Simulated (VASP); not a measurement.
Calculation: PBE GGA, VASP's PBE PAW potentials (set 64) (plane waves; VASP 6.6.1).

VASP input:

### KPOINTS
```
Automatic mesh
0
Gamma
7 7 1
0 0 0
```

INCAR:
```
SYSTEM = Cu3Au(100) slab
PREC = Normal; ENCUT = 400; LREAL = F
LASPH = T
EDIFF = 1E-6; NELM = 100; NELMIN = 4
ALGO = Normal; LMAXMIX = 6
ISMEAR = 1; SIGMA = 0.1
GGA = PE
LWAVE = F; LCHARG = F; LORBIT = 11
LVHAR = T
DIPOL = 0.5 0.5 0.5
LDIPOL = T; IDIPOL = 3
```

File POSCAR:
```
Cu3Au(100) slab
1
    3.7801503312     0.0000000000     0.0000000000
    0.0000000000     3.7801503312     0.0000000000
    0.0000000000     0.0000000000    30.2412026494
Cu Au
12 4
Direct
  0.5000000000   0.5000000000   0.2837709568
  1.0000000000   0.5000000000   0.3428871817
  0.5000000000   0.0000000000   0.3428871817
  0.5000000000   0.5000000000   0.4056472861
  0.0000000000   0.5000000000   0.4687169973
  0.5000000000   0.0000000000   0.4687169973
  0.5000000000   0.5000000000   0.5313715238
  1.0000000000   0.5000000000   0.5943454096
  0.5000000000   0.0000000000   0.5943454096
  0.5000000000   0.5000000000   0.6572855975
  0.0000000000   0.5000000000   0.7175261065
  0.5000000000   0.0000000000   0.7175261065
  0.0000000000   0.0000000000   0.2802880894
  0.0000000000   0.0000000000   0.4059816864
  1.0000000000   0.0000000000   0.5317830050
  1.0000000000   0.0000000000   0.6569204648
```

POTCAR, in this order: Cu Au (PBE.64 set). Program: vasp_std. Read from the step before: WAVECAR.

What VASP printed:

File OSZICAR:
```
       N       E                     dE             d eps       ncg     rms          rms(c)
DAV:   1    -0.561113876723E+02   -0.56111E+02   -0.55638E-03  3782   0.206E+00    0.149E-01
DAV:   2    -0.562339713812E+02   -0.12258E+00   -0.64219E-01  3550   0.177E+01    0.159E+00
DAV:   3    -0.561093916337E+02    0.12458E+00   -0.74212E-01  3374   0.144E+01    0.817E-02
DAV:   4    -0.561096871825E+02   -0.29555E-03   -0.19313E-03  3268   0.773E-01    0.345E-02
DAV:   5    -0.561097242383E+02   -0.37056E-04   -0.40352E-04  2863   0.379E-01    0.252E-02
DAV:   6    -0.561097159717E+02    0.82667E-05   -0.10291E-04  2341   0.189E-01    0.134E-02
DAV:   7    -0.561097056730E+02    0.10299E-04   -0.27159E-05  3080   0.997E-02    0.691E-03
DAV:   8    -0.561097058491E+02   -0.17608E-06   -0.22543E-05  2550   0.474E-02    0.395E-03
DAV:   9    -0.561097072395E+02   -0.13905E-05   -0.13655E-05  2198   0.361E-02    0.410E-03
DAV:  10    -0.561097074205E+02   -0.18092E-06   -0.29874E-06  1803   0.293E-02
   1 F= -.56109707E+02 E0= -.56110601E+02  d E =0.268128E-02
```

File OUTCAR:
```
------------------------ aborting loop because EDIFF is reached ----------------------------------------
  FORCE on cell =-STRESS in cart. coord.  units (eV):
  Direction    XX          YY          ZZ          XY          YZ          ZX
  --------------------------------------------------------------------------------------
  Total       -3.7478660     -3.7478660     -0.6739927      0.0000000      0.0000000      0.0000000
  in kB      -13.8956041    -13.8956041     -2.4988984      0.0000000      0.0000000      0.0000000
  external PRESSURE =     -10.0967022 kB  Pullay stress =       0.0000000 kB
  volume of cell :      432.13
      direct lattice vectors                 reciprocal lattice vectors
     3.780150331  0.000000000  0.000000000     0.264539744  0.000000000  0.000000000
     0.000000000  3.780150331  0.000000000     0.000000000  0.264539744  0.000000000
     0.000000000  0.000000000 30.241202649     0.000000000  0.000000000  0.033067468
 POSITION                                       TOTAL-FORCE (eV/Angst)
 -----------------------------------------------------------------------------------
      1.89008      1.89008      8.58158        -0.000000     -0.000000      0.008401
      0.00000      1.89008     10.36932        -0.000000      0.000000      0.004808
      1.89008      0.00000     10.36932        -0.000000     -0.000000      0.004808
      1.89008      1.89008     12.26726        -0.000000     -0.000000     -0.012183
      0.00000      1.89008     14.17457         0.000000      0.000000      0.000646
      1.89008      0.00000     14.17457        -0.000000     -0.000000      0.000646
      1.89008      1.89008     16.06931        -0.000000     -0.000000      0.010773
      0.00000      1.89008     17.97372        -0.000000     -0.000000     -0.015017
      1.89008      0.00000     17.97372        -0.000000      0.000000     -0.015017
      1.89008      1.89008     19.87711        -0.000000     -0.000000     -0.000544
      0.00000      1.89008     21.69885        -0.000000     -0.000000      0.008553
      1.89008      0.00000     21.69885        -0.000000      0.000000      0.008553
      0.00000      0.00000      8.47625        -0.000000     -0.000000     -0.004037
      0.00000      0.00000     12.27737        -0.000000     -0.000000      0.007702
      0.00000      0.00000     16.08176        -0.000000     -0.000000     -0.006015
      0.00000      0.00000     19.86606        -0.000000     -0.000000     -0.002078
 -----------------------------------------------------------------------------------
    total drift:                                0.000000      0.000000     -0.012784
  FREE ENERGIE OF THE ION-ELECTRON SYSTEM (eV)
  ---------------------------------------------------
  free  energy   TOTEN  =       -56.1097074205 eV

  energy  without entropy=      -56.1123887017  energy(sigma->0) =      -56.11060118

 total charge

# of ion       s       p       d       tot
------------------------------------------
    1        0.417   0.252   9.216   9.885
    2        0.400   0.324   9.207   9.930
    3        0.400   0.324   9.207   9.930
    4        0.402   0.332   9.188   9.922
    5        0.399   0.327   9.198   9.924
    6        0.399   0.327   9.198   9.924
    7        0.400   0.329   9.195   9.924
    8        0.401   0.332   9.194   9.927
    9        0.401   0.332   9.194   9.927
   10        0.401   0.338   9.195   9.934
   11        0.410   0.228   9.232   9.870
   12        0.410   0.228   9.232   9.870
   13        0.649   0.281   8.730   9.660
   14        0.644   0.446   8.665   9.756
   15        0.643   0.446   8.667   9.756
   16        0.645   0.459   8.670   9.773
--------------------------------------------------
tot          7.423   5.305 145.185 157.913
```
(Selected blocks of OUTCAR.)

The cell is a thin slab with vacuum, built from Cu3Au (L1_2): (100) face.
